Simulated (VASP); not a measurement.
Given:

```xyz
12
Lattice="3.8922 0.0000 0.0000 0.0000 3.8922 0.0000 0.0000 0.0000 31.5255" Properties=species:S:1:pos:R:3 pbc="T T T"
Li     0.0000     1.9461     9.0517
Li     1.9461     3.8922    11.5193
Li     0.0000     1.9461    14.4084
Li     1.9461     0.0000    17.1170
Li     3.8922     1.9461    20.0062
Li     1.9461     0.0000    22.4738
Br     0.0000     1.9461    11.6356
Br     1.9461     0.0000     8.8036
Br     0.0000     1.9461    17.1529
Br     1.9461     0.0000    14.3725
Br     0.0000     1.9461    22.7219
Br     1.9461     0.0000    19.8898
```

These are PBE GGA, VASP's PBE PAW potentials (set 64) (plane waves; VASP) values and carry that method's errors. Numerical set-up: PREC = Normal, 450 eV cut-off, 5×5×1 Γ-centred mesh, Gaussian smearing of 0.050 eV, potentials Li_sv Br.

Q: Estimate the energy per atom (σ→0).

A: 
```
Item                                Value
---------------------  ------------------
energy per atom (σ→0)  -319.5 kJ/mol-atom
```

Only differences to runs with the same potentials and settings are physical.

The cell is a thin slab with vacuum, built from LiBr (rock salt): (100) face.
